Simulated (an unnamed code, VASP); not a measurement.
# SnF2 (1T-SnF2 monolayer): VASP beside the unnamed code, part 2 of 2

One calculation is typed for both programs; each brings its own data sets. How far apart do they land? The structure shown is the end of the unnamed-code relaxation below.

VASP 6.6.1 and the unnamed code.

So far: Set-up; the unnamed code: relaxation, LDA.

## Step 3: VASP: single point, LDA

Level of this step: LDA; plane waves and PAW (F, Sn_d) (VASP).

The same cell, functional (in two slightly different forms), mesh and smearing now go to VASP, with its own data sets.

Lines of VASP's logs that name or quote its potential files are left out.

Contents of INCAR:

```
SYSTEM = SnF2
PREC = Accurate
ENCUT = 520
EDIFF = 1E-06
NELM = 120
ISMEAR = -1
SIGMA = 0.05
LREAL = .FALSE.
ALGO = Normal
GGA = CA
NBANDS = 20
LORBIT = 11
LWAVE = .FALSE.
LCHARG = .FALSE.
ISIF = 2
LDIPOL = .TRUE.
IDIPOL = 3
DIPOL = 0.5 0.5 0.5
LVHAR = .TRUE.
LASPH = .TRUE.
GGA_COMPAT = .FALSE.
EFERMI = MIDGAP
NELMDL = -8
```

Contents of POSCAR:

```
SnF2
1.0
    3.8060212731      0.0000000000      0.0000000000
   -1.9030106366      3.2961111099      0.0000000000
    0.0000000000      0.0000000000     35.5749637281
F Sn
2 1
Direct
    0.6666666667      0.3333333333      0.4741461999
    0.3333333333      0.6666666667      0.5258538001
    0.0000000000      0.0000000000      0.5000000000
```

Contents of KPOINTS:

```
Automatic mesh
0
Gamma
12 12 1
0 0 0
```

PAW data sets: F and Sn_d (LDA family, release 64).

Launch:

```bash
$ mpirun -np 1 vasp_std
```

Numbers of over 12 decimals in the logs are rounded to 6 here.

Log:

```text
[banner, memory and clock lines left out]
running    1 mpi-ranks, on    1 nodes
 distrk:  each k-point on    1 cores,    1 groups
 distr:  one band on    1 cores,    1 groups

 POSCAR found type information on POSCAR F Sn
 POSCAR found :  2 types and       3 ions
 LDA part: xc-table for (Slater(with rela. corr.)+CA(PZ))
 , standard interpolation
 POSCAR, INCAR and KPOINTS ok, starting setup
 FFT: planning ... GRIDC
 FFT: planning ... GRID_SOFT
 FFT: planning ... GRID
 WAVECAR not read
 entering main loop
       N       E                     dE             d eps       ncg     rms          rms(c)
DAV:   1     0.266292012726E+03    0.26629E+03   -0.11116E+04   928   0.102E+03
DAV:   2     0.317893920289E+02   -0.23450E+03   -0.22783E+03  1116   0.249E+02
DAV:   3    -0.152183453269E+02   -0.47008E+02   -0.46525E+02   884   0.132E+02
DAV:   4    -0.169485707569E+02   -0.17302E+01   -0.17249E+01   952   0.323E+01
DAV:   5    -0.169812425385E+02   -0.32672E-01   -0.32657E-01   916   0.452E+00
DAV:   6    -0.169822692465E+02   -0.10267E-02   -0.10267E-02   976   0.921E-01
DAV:   7    -0.169823173931E+02   -0.48147E-04   -0.48146E-04  1004   0.166E-01
DAV:   8    -0.169823187710E+02   -0.13779E-05   -0.13779E-05   920   0.221E-02    0.760E+00
DAV:   9    -0.152405350364E+02    0.17418E+01   -0.93481E+00  1136   0.238E+01    0.301E+00
DAV:  10    -0.151957318375E+02    0.44803E-01   -0.35136E-01   788   0.394E+00    0.160E+00
DAV:  11    -0.151575837823E+02    0.38148E-01   -0.53754E-02   868   0.226E+00    0.510E-01
DAV:  12    -0.151513679308E+02    0.62159E-02   -0.13188E-02   932   0.131E+00    0.114E-01
DAV:  13    -0.151522946247E+02   -0.92669E-03   -0.21239E-03   876   0.336E-01    0.352E-02
DAV:  14    -0.151524232459E+02   -0.12862E-03   -0.18081E-04  1032   0.985E-02    0.250E-02
[...]
DAV:  18    -0.151533405730E+02   -0.89287E-04   -0.52555E-06   884   0.138E-02    0.224E-03
DAV:  19    -0.151533927176E+02   -0.52145E-04   -0.23507E-06   780   0.656E-03    0.185E-03
DAV:  20    -0.151534455972E+02   -0.52880E-04   -0.19865E-06   764   0.572E-03    0.841E-04
DAV:  21    -0.151534567725E+02   -0.11175E-04   -0.23106E-07   848   0.337E-03    0.478E-04
DAV:  22    -0.151534649671E+02   -0.81946E-05   -0.19013E-07   784   0.280E-03    0.250E-04
DAV:  23    -0.151534669803E+02   -0.20132E-05   -0.17911E-08   824   0.112E-03    0.197E-04
DAV:  24    -0.151534682583E+02   -0.12780E-05   -0.16525E-08   752   0.728E-04    0.497E-05
DAV:  25    -0.151534687373E+02   -0.47900E-06   -0.37700E-09   692   0.501E-04
   1 F= -.15153469E+02 E0= -.15153469E+02  d E =-.102161E-09
```

OUTCAR, selected parts (step 3):

```text
ion  position               nearest neighbor table
   1  0.667  0.333  0.474-   3 2.38   3 2.38   3 2.38
   2  0.333  0.667  0.526-   3 2.38   3 2.38   3 2.38
   3  0.000  0.000  0.500-   1 2.38   2 2.38   1 2.38   2 2.38   1 2.38   2 2.38

  LATTYP: Found a hexagonal cell.
 ALAT       =     3.8060212731
 C/A-ratio  =     9.3470217782

 Subroutine GETGRP returns: Found 12 space group operations
 (whereof 12 operations were pure point group operations)

The static configuration has the point symmetry D_3d.

 Found     19 irreducible k-points:

   k-points           NKPTS =     19   k-points in BZ     NKDIM =     19   number of bands    NBANDS=     20

   dimension x,y,z NGX =    28 NGY =   28 NGZ =  270
   dimension x,y,z NGXF=    56 NGYF=   56 NGZF=  540

   ENCUT  =  520.0 eV  38.22 Ry    6.18 a.u.   7.08  7.08 66.15*2*pi/ulx,y,z

   NELECT =      28.0000    total number of electrons

 k-points in reciprocal lattice and weights: Automatic mesh
   0.00000000  0.00000000  0.00000000       0.007
   0.08333333  0.00000000  0.00000000       0.042
   0.16666667  0.00000000  0.00000000       0.042
   0.25000000  0.00000000  0.00000000       0.042
   0.33333333  0.00000000  0.00000000       0.042
   0.41666667  0.00000000  0.00000000       0.042
   0.50000000  0.00000000  0.00000000       0.021
   0.08333333  0.08333333  0.00000000       0.042
   0.16666667  0.08333333  0.00000000       0.083
[...]
0.33333333  0.25000000  0.00000000       0.083
   0.33333333  0.33333333  0.00000000       0.014

 dipolmoment           0.000000      0.000000      0.000000 electrons x Angstroem

 average (electrostatic) potential at core
       1 -83.4096       2 -83.4096       3-110.7674

 E-fermi :  -3.9418

 k-point     1 :       0.0000    0.0000    0.0000
  band No.  band energies     occupation
    ...
     10      -9.1249      2.00000
     11      -9.0989      2.00000
     12      -9.0989      2.00000
     13      -8.5468      2.00000
     14      -7.3901      2.00000
     15      -2.8973      0.00000
     16       0.6807      0.00000
     17       1.0026      0.00000
     18       1.0538      0.00000
     19       1.3391      0.00000
    ...

 k-point     2 :       0.0833    0.0000    0.0000
  band No.  band energies     occupation
    ...
     10      -9.3128      2.00000
     11      -8.9724      2.00000
     12      -8.9457      2.00000
     13      -8.4962      2.00000
     14      -7.2178      2.00000
     15      -2.7964      0.00000
     16       0.6511      0.00000
     17       1.0976      0.00000
     18       1.1258      0.00000
     19       1.2413      0.00000
    ...

 k-point     3 :       0.1667    0.0000    0.0000
  band No.  band energies     occupation
    ...
     10      -9.5311      2.00000
     11      -8.8938      2.00000
     12      -8.8207      2.00000
     13      -8.4171      2.00000
     14      -6.7830      2.00000
     15      -2.5202      0.00000
     16       0.3043      0.00000
     17       1.2526      0.00000
     18       1.3815      0.00000
     19       1.4522      0.00000
    ...

  Total        0.0826051      0.0826051     -0.0599084     -0.0000000      0.0000000      0.0000000
  in kB        0.2965514      0.2965514     -0.2150704     -0.0000000      0.0000000      0.0000000
  external PRESSURE =       0.1260108 kB  Pullay stress =       0.0000000 kB

  energy-cutoff  :      520.00
  volume of cell :      446.29
      direct lattice vectors                 reciprocal lattice vectors
     3.806021273  0.000000000  0.000000000     0.262741569  0.151693915  0.000000000
    -1.903010637  3.296111110  0.000000000     0.000000000  0.303387831  0.000000000
     0.000000000  0.000000000 35.574963728     0.000000000  0.000000000  0.028109656

 POSITION                                       TOTAL-FORCE (eV/Angst)
 -----------------------------------------------------------------------------------
      1.90301      1.09870     16.86773         0.000000     -0.000000     -0.017051
     -0.00000      2.19741     18.70723        -0.000000      0.000000      0.017051
      0.00000      0.00000     17.78748        -0.000000      0.000000      0.000000
 -----------------------------------------------------------------------------------
    total drift:                                0.000000      0.000000      0.000000

  FREE ENERGIE OF THE ION-ELECTRON SYSTEM (eV)
  ---------------------------------------------------
  free  energy   TOTEN  =       -15.1534687373 eV

  energy  without entropy=      -15.1534687372  energy(sigma->0) =      -15.15346874

 vacuum level on the upper side and lower side of the slab         1.035         1.035

 total charge
# of ion       s       p       d       tot
------------------------------------------
    1        1.738   4.301   0.000   6.039
    2        1.738   4.301   0.000   6.039
    3        1.499   0.415  10.029  11.944
--------------------------------------------------
tot          4.976   9.018  10.029  24.023

[... 3 further parts left out ...]
```

## Step 4: Side by side

Known differences besides the potentials themselves: the two LDA forms differ slightly; the unnamed code cuts the interaction across the vacuum, VASP repeats the sheet with a dipole correction (LDIPOL); the cutoff is 420 eV in the unnamed code and 520 eV in VASP; VASP's log shows a relativistic correction to its local exchange, the unnamed code's none. Total energies have different zeros and are not compared.

The two programs side by side:

| quantity | unnamed code | VASP | difference |
| --- | --- | --- | --- |
| gap on the k mesh (eV) | 2.120 | 2.089 | +0.031 |

The largest component of a force difference here is 18 meV/Å. A gap on the mesh is an upper bound, since the band edges may lie between its points. Where the cell holds vacuum, a pressure given here is an average over it and none of the material.

## Step 5: What came out

```
difference in gap on the k mesh (single point, LDA) : 0.031 eV
r.m.s. force difference (single point, LDA)         : 8.5 meV/Å
```

What this shows: The r.m.s. force difference is 8.5 meV/Å (single point, LDA), within the 12 meV/Å picked in this series as the mark of a large difference. Such differences can come from data sets, numerical settings and the points named under the comparisons, not from the functional's error against experiment.

[Lines on the potential files, build, host, timing and source positions are cut from VASP's logs without a mark.]

[Logs are printed without paths, hosts, clocks, repeated set-up lines and the standing remarks that a program may print on its own settings, such as how far it seeks lower states.]

[Hosts, paths, dates, database ids (printed as entryN), source tags and the programs' standing remarks are cut or masked in the printed files.]

[VASP runs that did not converge can be left out without a line of their own.]
